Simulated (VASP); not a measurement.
# InP: structure and properties in VASP, part 2 of 6

How well does r2SCAN reproduce what experiment finds for InP? The cell is relaxed first, and properties follow on it. Left out of this account: at least 1 further run (core levels: core levels are not valid at this level). The start is a cell from a database of measured crystal structures.

VASP 6.6.1, plane waves and PAW; the level of theory is named at each step.

So far, gap on the k-mesh (eV): step 2 (full relaxation (r2SCAN)) 1.04; step 3 (second relaxation) 1.04. The relaxed cell has a = 5.904 Å (conventional setting).

### Step 4. Single point with fields (r2SCAN)

Level of this step: r2SCAN; plane waves and PAW (In_d, P) (VASP).

A single point on the relaxed cell gives a clean self-consistent state, with density, ELF and potential written out.

Contents of INCAR:

```
SYSTEM = InP
PREC = Accurate
ENCUT = 400
EDIFF = 1E-06
NELM = 100
ISMEAR = 0
SIGMA = 0.05
LREAL = .FALSE.
ALGO = Normal
METAGGA = R2SCAN
LASPH = .TRUE.
NBANDS = 15
LORBIT = 11
LWAVE = .FALSE.
LCHARG = .TRUE.
ISIF = 2
LELF = .TRUE.
LVHAR = .TRUE.
```

Contents of POSCAR:

```
InP
1.0
    0.0000000000      2.9518881636      2.9518881636
    2.9518881636      0.0000000000      2.9518881636
    2.9518881636      2.9518881636      0.0000000000
In P
1 1
Direct
    0.0000000000      0.0000000000      0.0000000000
    0.2500000000      0.2500000000      0.2500000000
```

Contents of KPOINTS:

```
Automatic mesh
0
Gamma
7 7 7
0 0 0
```

Potentials, in the order of the species: In_d and P (PBE family, release 64).

Started as:

```bash
> mpirun -np 2 vasp_std
```

Log:

```text
[banner, memory and clock lines left out]
running    2 mpi-ranks, on    1 nodes
 distrk:  each k-point on    2 cores,    1 groups
 distr:  one band on    1 cores,    2 groups

 POSCAR found type information on POSCAR InP
 POSCAR found :  2 types and       2 ions
 [... a notice as in an earlier step ...]

 LDA part: xc-table for (None), standard interpolation
|                                                                             |
|           W    W    AA    RRRRR   N    N  II  N    N   GGGG   !!!           |
|           W    W   A  A   R    R  NN   N  II  NN   N  G    G  !!!           |
|           W    W  A    A  R    R  N N  N  II  N N  N  G       !!!           |
|           W WW W  AAAAAA  RRRRR   N  N N  II  N  N N  G  GGG   !            |
|           WW  WW  A    A  R   R   N   NN  II  N   NN  G    G                |
|           W    W  A    A  R    R  N    N  II  N    N   GGGG   !!!           |
|                                                                             |
|     The number of bands has been changed from the values supplied in        |
|     The orbitals not found in the WAVECAR file will be initialized with     |
|     random numbers, which is usually adequate. For correlated               |
|     calculations, however, you should redo the groundstate calculation.     |
|     I found NBANDS = 15. Now, NBANDS = 16.                                  |
|                                                                             |

 POSCAR, INCAR and KPOINTS ok, starting setup
 FFT: planning ... GRIDC
 FFT: planning ... GRID_SOFT
 FFT: planning ... GRID
 WAVECAR not read
 entering main loop
       N       E                     dE             d eps       ncg     rms          rms(c)
DAV:   1     0.756335337756E+02    0.75634E+02   -0.73804E+03   640   0.105E+03
DAV:   2    -0.293780971251E+02   -0.10501E+03   -0.10042E+03   744   0.269E+02
DAV:   3    -0.357216561713E+02   -0.63436E+01   -0.63232E+01   824   0.673E+01
DAV:   4    -0.358929495833E+02   -0.17129E+00   -0.17126E+00   864   0.123E+01
DAV:   5    -0.359000800373E+02   -0.71305E-02   -0.71303E-02   928   0.193E+00    0.726E+00
DAV:   6    -0.322987609961E+02    0.36013E+01   -0.16361E+00   824   0.280E+01    0.385E+00
DAV:   7    -0.322831277932E+02    0.15633E-01   -0.26522E-01   792   0.386E+00    0.244E+00
DAV:   8    -0.322923045582E+02   -0.91768E-02   -0.16570E-02   888   0.116E+00    0.108E+00
DAV:   9    -0.322938117931E+02   -0.15072E-02   -0.22176E-03   792   0.367E-01    0.126E-01
DAV:  10    -0.322938315858E+02   -0.19793E-04   -0.34095E-04   848   0.194E-01    0.152E-01
DAV:  11    -0.322938677340E+02   -0.36148E-04   -0.42061E-05   808   0.626E-02    0.603E-02
DAV:  12    -0.322938606997E+02    0.70343E-05   -0.35389E-05   824   0.795E-02    0.505E-02
DAV:  13    -0.322938603116E+02    0.38813E-06   -0.26464E-06   776   0.109E-02
   1 F= -.32293860E+02 E0= -.32293860E+02  d E =-.539993E-13
```

Elapsed: 69 s, on 2 MPI ranks of AMD EPYC 7571, shared host; peak memory 0.21 GiB; 2.1 min of CPU time.

OUTCAR, selected parts (step 4):

```text
  LATTYP: Found a face centered cubic cell.
 ALAT       =     5.9037763272

The static configuration has the point symmetry T_d .

 Found     20 irreducible k-points:

   k-points           NKPTS =     20   k-points in BZ     NKDIM =     20   number of bands    NBANDS=     16

   NELECT =      18.0000    total number of electrons

 E-fermi :   5.0119

 k-point     1 :       0.0000    0.0000    0.0000
  band No.  band energies     occupation
    ...
      5      -9.6738      2.00000
      6      -7.0725      2.00000
      7       4.7761      2.00000
      8       4.7761      2.00000
      9       4.7761      2.00000
     10       5.8166      0.00000
     11       9.2149      0.00000
     12       9.2149      0.00000
     13       9.2149      0.00000
     14      13.7852      0.00000
    ...

 k-point     2 :       0.1429    0.0000    0.0000
  band No.  band energies     occupation
    ...
      5      -9.6735      2.00000
      6      -6.8360      2.00000
      7       2.9987      2.00000
      8       4.5428      2.00000
      9       4.5428      2.00000
     10       6.8106      0.00000
     11       9.4520      0.00000
     12       9.5657      0.00000
     13       9.5657      0.00000
     14      13.9253      0.00000
    ...

  Total        0.0125402      0.0125402      0.0125402      0.0000000     -0.0000000     -0.0000000
  in kB        0.3905592      0.3905592      0.3905592      0.0000000     -0.0000000     -0.0000000
  external PRESSURE =       0.3905592 kB  Pullay stress =       0.0000000 kB

  energy-cutoff  :      400.00
  volume of cell :       51.44
      direct lattice vectors                 reciprocal lattice vectors
     0.000000000  2.951888164  2.951888164    -0.169383111  0.169383111  0.169383111
     2.951888164  0.000000000  2.951888164     0.169383111 -0.169383111  0.169383111
     2.951888164  2.951888164  0.000000000     0.169383111  0.169383111 -0.169383111

  FREE ENERGIE OF THE ION-ELECTRON SYSTEM (eV)
  ---------------------------------------------------
  free  energy   TOTEN  =       -32.2938603116 eV

  energy  without entropy=      -32.2938603116  energy(sigma->0) =      -32.29386031

 total charge
# of ion       s       p       d       tot
------------------------------------------
    1        0.816   0.782   9.900  11.497
    2        1.018   1.505   0.000   2.523
--------------------------------------------------
tot          1.833   2.287   9.900  14.021

[... 6 parts as in an earlier step ...]

[... 5 further parts left out ...]
```

Numbers from this step:

```yaml
scf_cycles: 13
bands: 16
fermi_energy: 5.012 eV
pressure: 0.03906 GPa
gap_on_the_k_mesh: 1.041 eV
least_direct_gap_on_the_k_mesh: 1.041 eV
```

Valence electrons inside each PAW sphere by angular momentum. Sphere charges, by row:

```tsv
atom	s (e)	p (e)	d (e)	tot (e)
In1	0.816	0.782	9.9	11.5
P2	1.018	1.505	0	2.523
```

Valence density in the ac plane of a cell with a along [110], b along [-110] and c along [001] of the cube at fractional y = 0.000, with atoms of In and P within 0.2 Å of it. It is the smooth field of the valence electrons, not physical close to the nuclei.

Ten steps, logarithmic in the rise over the least value, from '0' (0 e/Å³) to '9' (11 e/Å³), each cell a mean:
```
98533333358996433333479
76444444446765444444456
43344444433443444444434
23344224433233443034433
22344334432222344244322
22234444322222344444322
22233443322222233433222
22222332222222223332222
22222222222222222222222
22222222222222222222222
22222222222222222222222
22222222222222222222222
33222222223332222222223
54322222234553222222345
87432222347886322222368
98532222358997432223479
```
Columns run along a (8.3 Å), rows up along c (5.9 Å), edges of the conventional cell, whose origin can differ from the input's. Atoms in or near the plane, at fractional coordinates: In at (0.50, 0.00), In at (0.00, 0.00), P at (0.75, 0.75), P at (0.25, 0.75).

ELF in the ac plane of a cell with a along [110], b along [-110] and c along [001] of the cube at fractional y = 0.000, with atoms of In and P within 0.2 Å of it. It is the smooth field of the valence electrons, not physical close to the nuclei.

Values, 9 rows by 16 columns, each cell a mean:
```
0.09 0.27 0.52 0.76 0.76 0.64 0.33 0.13 0.09 0.27 0.52 0.76 0.76 0.64 0.33 0.13
0.25 0.46 0.83 0.70 0.60 0.85 0.60 0.28 0.25 0.46 0.83 0.70 0.60 0.85 0.60 0.28
0.16 0.52 0.75 0.53 0.44 0.72 0.64 0.24 0.16 0.52 0.75 0.53 0.44 0.72 0.64 0.24
0.04 0.25 0.58 0.75 0.77 0.66 0.36 0.07 0.04 0.25 0.58 0.75 0.77 0.66 0.36 0.07
0.01 0.04 0.20 0.39 0.43 0.27 0.08 0.02 0.01 0.04 0.20 0.39 0.43 0.27 0.08 0.02
0.04 0.03 0.03 0.05 0.06 0.03 0.02 0.03 0.04 0.03 0.03 0.05 0.06 0.03 0.02 0.03
0.15 0.12 0.05 0.02 0.01 0.04 0.10 0.14 0.15 0.12 0.05 0.02 0.01 0.04 0.10 0.14
0.24 0.24 0.15 0.06 0.04 0.12 0.22 0.25 0.24 0.24 0.15 0.06 0.04 0.12 0.22 0.25
0.06 0.23 0.25 0.30 0.31 0.26 0.27 0.08 0.06 0.23 0.25 0.30 0.31 0.26 0.27 0.08
```
Columns run along a (8.3 Å), rows up along c (5.9 Å), edges of the conventional cell, whose origin can differ from the input's. Atoms in or near the plane, at fractional coordinates: In at (0.50, 0.00), In at (0.00, 0.00), P at (0.75, 0.75), P at (0.25, 0.75).

Electrostatic potential energy in the ac plane of a cell with a along [110], b along [-110] and c along [001] of the cube at fractional y = 0.000, with atoms of In and P within 0.2 Å of it. With pseudopotentials it is smooth inside the atoms' cores, unlike the true potential.

Ten even steps from '_' (-88 eV) to '@' (4 eV), each cell a mean:
```
__::**@@@@@@@@@@@@**..____==%%@@@@@@@@@@%%--__
--++%%@@%%####%%@@%%++--==**%%@@%%##%%@@%%**--
##%%@@%%**::::**%%@@%%##%%@@@@##==::==##@@@@%%
@@@@@@%%--____--%%@@@@@@@@@@@@**..__..**@@@@@@
@@@@@@%%==____==%%@@@@@@@@@@@@**..__::**@@@@@@
@@@@@@@@##++++##@@@@@@@@@@@@@@%%**==**%%@@@@@@
@@@@@@@@@@%%%%@@@@@@@@@@@@@@@@@@@@%%@@@@@@@@@@
@@@@@@@@@@@@@@@@@@@@@@@@@@@@@@@@@@@@@@@@@@@@@@
@@@@@@@@@@@@@@@@@@@@@@@@@@@@@@@@@@@@@@@@@@@@@@
@@@@@@@@@@@@@@@@@@@@@@@@@@@@@@@@@@@@@@@@@@@@@@
@@@@@@@@@@@@@@@@@@@@@@@@@@@@@@@@@@@@@@@@@@@@@@
@@@@@@@@@@@@@@@@@@@@@@@@@@@@@@@@@@@@@@@@@@@@@@
@@@@@@@@@@@@@@@@@@@@@@@@@@@@@@@@@@@@@@@@@@@@@@
**##%%@@@@@@@@@@@@%%##++**%%@@@@@@@@@@@@@@%%**
..--##@@@@@@@@@@@@##--..::++%%@@@@@@@@@@%%++::
__..++@@@@@@@@@@@@++..____--##@@@@@@@@@@##--__
```
Columns run along a (8.3 Å; values clipped at the 3rd and 97th percentile), rows up along c (5.9 Å), edges of the conventional cell, whose origin can differ from the input's. Atoms in or near the plane, at fractional coordinates: In at (0.50, 0.00), In at (0.00, 0.00), P at (0.75, 0.75), P at (0.25, 0.75).

In this run the pressure is 0.04 GPa, small enough to go on; single stress components reach 0.04 GPa.

### Step 5. Bands along the symmetry lines (r2SCAN)

Levels along the symmetry lines show where the bands peak and cross; KPOINTS_OPT computes them in the converged potential.

Contents of INCAR:

```
SYSTEM = InP
PREC = Accurate
ENCUT = 400
EDIFF = 1E-06
NELM = 100
ISMEAR = 0
SIGMA = 0.05
LREAL = .FALSE.
ALGO = Normal
METAGGA = R2SCAN
LASPH = .TRUE.
NBANDS = 21
LORBIT = 11
LWAVE = .FALSE.
LCHARG = .FALSE.
KPAR = 2
```

POSCAR is that of step 4.

KPOINTS is that of step 4.

Contents of KPOINTS_OPT:

```
Line mode
16
Line-mode
Reciprocal
  0.00000000   0.00000000   0.00000000 GAMMA
  0.50000000   0.00000000   0.50000000 X

  0.50000000   0.00000000   0.50000000 X
  0.50000000   0.25000000   0.75000000 W

  0.50000000   0.25000000   0.75000000 W
  0.37500000   0.37500000   0.75000000 K

  0.37500000   0.37500000   0.75000000 K
  0.00000000   0.00000000   0.00000000 GAMMA

  0.00000000   0.00000000   0.00000000 GAMMA
  0.50000000   0.50000000   0.50000000 L

  0.50000000   0.50000000   0.50000000 L
  0.62500000   0.25000000   0.62500000 U

  0.62500000   0.25000000   0.62500000 U
  0.50000000   0.25000000   0.75000000 W

  0.50000000   0.25000000   0.75000000 W
  0.50000000   0.50000000   0.50000000 L

  0.50000000   0.50000000   0.50000000 L
  0.37500000   0.37500000   0.75000000 K

  0.62500000   0.25000000   0.62500000 U
  0.50000000   0.00000000   0.50000000 X
```

Started as:

```bash
> mpirun -np 2 vasp_std
```

Log:

```text
[... set-up lines as in an earlier step ...]
 entering main loop
       N       E                     dE             d eps       ncg     rms          rms(c)
DAV:   1     0.951386301201E+02    0.95139E+02   -0.69588E+03   863   0.801E+02
DAV:   2    -0.252278621899E+02   -0.12037E+03   -0.11196E+03   890   0.253E+02
DAV:   3    -0.355787935790E+02   -0.10351E+02   -0.10249E+02  1001   0.708E+01
DAV:   4    -0.358816769908E+02   -0.30288E+00   -0.30258E+00   998   0.117E+01
DAV:   5    -0.358997853535E+02   -0.18108E-01   -0.18106E-01  1262   0.262E+00    0.729E+00
DAV:   6    -0.322986742812E+02    0.36011E+01   -0.13647E+00  1070   0.213E+01    0.381E+00
DAV:   7    -0.322833652663E+02    0.15309E-01   -0.23352E-01   980   0.296E+00    0.248E+00
DAV:   8    -0.322922046918E+02   -0.88394E-02   -0.14504E-02  1143   0.856E-01    0.113E+00
DAV:   9    -0.322938028374E+02   -0.15981E-02   -0.18717E-03   918   0.275E-01    0.126E-01
DAV:  10    -0.322938297507E+02   -0.26913E-04   -0.31555E-04  1153   0.151E-01    0.147E-01
DAV:  11    -0.322938646736E+02   -0.34923E-04   -0.32016E-05  1046   0.397E-02    0.652E-02
DAV:  12    -0.322938602880E+02    0.43856E-05   -0.30103E-05   988   0.606E-02    0.502E-02
DAV:  13    -0.322938602267E+02    0.61315E-07   -0.17193E-06  1021   0.802E-03
   1 F= -.32293860E+02 E0= -.32293860E+02  d E =-.198049E-12
 Start KPOINTS_OPT (optional k-point list driver)
k-point batch [1-20\160]
       N       E                     dE             ncg
DAV:   1     0.795312861453E+03   -0.55745E+04      863
DAV:   2    -0.165742217977E+04   -0.24527E+04      890
DAV:   3    -0.187272653484E+04   -0.21530E+03      990
DAV:   4    -0.187902917726E+04   -0.63026E+01     1058
DAV:   5    -0.187934838104E+04   -0.31920E+00     1252
DAV:   6    -0.187935296714E+04   -0.45861E-02     1075
DAV:   7    -0.187935317127E+04   -0.20413E-03     1281
DAV:   8    -0.187935317317E+04   -0.19006E-05      936
DAV:   9    -0.187935317326E+04   -0.90247E-07      671
[...]
k-point batch [141-160\160]
       N       E                     dE             ncg
DAV:   1     0.588338623813E+03   -0.10626E+05      897
DAV:   2    -0.178502655994E+04   -0.23734E+04      881
DAV:   3    -0.199200576657E+04   -0.20698E+03     1058
DAV:   4    -0.199778648921E+04   -0.57807E+01     1027
DAV:   5    -0.199806269160E+04   -0.27620E+00     1281
DAV:   6    -0.199806592186E+04   -0.32303E-02     1046
DAV:   7    -0.199806608033E+04   -0.15847E-03     1285
DAV:   8    -0.199806608160E+04   -0.12704E-05      847
DAV:   9    -0.199806608171E+04   -0.10979E-06      660
```

Run time: 6.3 min. Hardware: 2 MPI ranks; peak memory 0.28 GiB; 11 min of CPU time.

Parts of OUTCAR (step 5):

```text
   k-points           NKPTS =     20   k-points in BZ     NKDIM =     20   number of bands    NBANDS=     21

   NELECT =      18.0000    total number of electrons

 E-fermi :   5.0048

 k-point     1 :       0.0000    0.0000    0.0000
  band No.  band energies     occupation
    ...
      5      -9.6737      2.00000
      6      -7.0726      2.00000
      7       4.7760      2.00000
      8       4.7760      2.00000
      9       4.7760      2.00000
     10       5.8166      0.00000
     11       9.2149      0.00000
     12       9.2149      0.00000
     13       9.2149      0.00000
     14      13.7853      0.00000
    ...

  Total        0.0114712      0.0114712      0.0114712     -0.0000000     -0.0000000      0.0000000
  in kB        0.3572634      0.3572634      0.3572634     -0.0000000     -0.0000000      0.0000000
  external PRESSURE =       0.3572634 kB  Pullay stress =       0.0000000 kB

  FREE ENERGIE OF THE ION-ELECTRON SYSTEM (eV)
  ---------------------------------------------------
  free  energy   TOTEN  =       -32.2938602267 eV

  energy  without entropy=      -32.2938602267  energy(sigma->0) =      -32.29386023

[... 8 parts as in an earlier step ...]

[... 9 further parts left out ...]
```

Spin-orbit coupling is off here; it can split and shift levels that hold much weight on In by tenths of an eV or more.

This step gave:

```yaml
bands: 21
fermi_energy: 5.005 eV
pressure: 0.03573 GPa
least_gap_on_mesh_and_path: 1.041 eV
least_direct_gap_on_mesh_and_path: 1.041 eV
```

The electronic bands at the labelled points (eV, zero at the valence-band top; v1 is the highest filled band, c1 the lowest empty one):

```tsv
point	v3	v2	v1	c1	c2	c3	c4
Γ	0.00	0.00	0.00	1.04	4.44	4.44	4.44
0.53 of the way	-3.57	-1.52	-1.52	2.68	3.43	7.04	7.04
X	-5.78	-2.34	-2.34	2.04	2.55	9.74	10.16
0.53 of the way	-5.70	-2.70	-2.67	3.08	3.50	7.94	8.06
W	-5.62	-2.97	-2.90	4.58	4.71	5.99	6.59
0.47 of the way	-5.62	-3.20	-2.42	3.52	4.74	6.72	7.27
K	-5.63	-3.31	-1.95	2.65	4.71	7.96	7.97
0.53 of the way	-3.57	-1.81	-0.49	3.07	4.89	5.25	5.61
Γ	0.00	0.00	0.00	1.04	4.44	4.44	4.44
0.53 of the way	-3.69	-0.61	-0.61	2.09	5.18	5.18	5.89
L	-5.76	-0.98	-0.98	1.81	5.16	5.16	7.50
0.47 of the way	-5.62	-2.37	-1.34	2.94	4.79	6.04	7.44
U	-5.63	-3.31	-1.95	2.65	4.71	7.96	7.97
0.47 of the way	-5.62	-3.23	-2.33	3.34	4.74	6.89	7.41
W	-5.62	-2.97	-2.90	4.58	4.71	5.99	6.59
0.47 of the way	-5.56	-2.79	-1.72	3.59	4.51	6.28	7.73
L	-5.76	-0.98	-0.98	1.81	5.16	5.16	7.50
0.47 of the way	-5.62	-2.37	-1.34	2.94	4.79	6.04	7.44
K	-5.63	-3.31	-1.95	2.65	4.71	7.96	7.97
jump to U	-5.63	-3.31	-1.95	2.65	4.71	7.96	7.97
0.53 of the way	-5.75	-2.71	-2.25	2.30	3.08	8.96	9.30
X	-5.78	-2.34	-2.34	2.04	2.55	9.74	10.16
```

Of the projections kept (In, P), the largest for each band there, as a share of the weight inside these atoms' spheres; weight between the spheres isn't counted:

```tsv
point	v3	v2	v1	c1	c2	c3	c4
Γ	P 0.75	P 0.75	P 0.75	In 0.51	In 0.96	In 0.96	In 0.96
X	In 0.75	P 0.60	P 0.60	In 0.76	In 0.73	P 0.81	In 0.61
W	In 0.76	P 0.59	P 0.54	P 0.62	P 0.52	In 0.76	In 0.92
K	In 0.75	P 0.55	P 0.61	In 0.73	P 0.52	In 0.64	In 0.51
Γ	P 0.75	P 0.75	P 0.75	In 0.51	In 0.96	In 0.96	In 0.96
L	In 0.66	P 0.66	P 0.66	In 0.66	In 0.87	In 0.87	P 0.71
```

The electronic bands as a text plot (rows in eV, shown from -5.8 to 7.0 only):

```
    6.8 |    +       +++               +     +   ++
    6.2 |   +        ++    ++               +    ++ ++     +
    5.7 |                 ++++++      +    +       +  +   +
    5.2 | ++             +  +++ +    ++++++  ++        +++  ++
    4.6 |+           ++++     +++++++      ++  ++++++++   ++
    4.1 | +         ++          +                + ++         +
    3.6 |  ++++     +  +    +                        +
    3.0 |   +  +   +    ++++ ++             ++  +     +    ++  +
    2.5 |  + ++ ++++           +           +  ++       +  +  ++++
    2.0 | +    ++++             +   +++++++             ++      +
    1.4 |+                       + +
    0.9 |                         +
    0.4 |
   -0.2 |**                   ********
   -0.7 |  *                 *     *  ****
   -1.2 | * *              ** ***         ***         ******
   -1.8 |  * **         ***         *      * ***     **   * **
   -2.3 |      *****   *     * *            *   *  ***        ***
   -2.8 |   *       ***    ** *      *       *   ** *      *   *
   -3.4 |    *         ****                   ***  *        ***
   -3.9 |     *              *        *
   -4.4 |                              *
   -5.0 |      *           **
   -5.5 |       ***********             *************************
         Γ       X    W  K        Γ      L     U  W     L   K|U X
```

The path finds the gap of the mesh within 0.02 eV, so the mesh comes close to both band edges.

[end of part 2 of 6]

[Lines on the potential files, build, host, timing and source positions are cut from VASP's logs without a mark.]

[Logs are printed without paths, hosts, clocks, repeated set-up lines and the standing remarks that a program may print on its own settings, such as how far it seeks lower states.]

[Hosts, paths, dates, database ids (printed as entryN), source tags and the programs' standing remarks are cut or masked in the printed files.]

[A measured line is paired with the nearest computed mode of its activity, which favours agreement.]

[In band tables of VASP the shares of atoms and orbitals are scaled to a sum of 1 inside the atoms' spheres.]
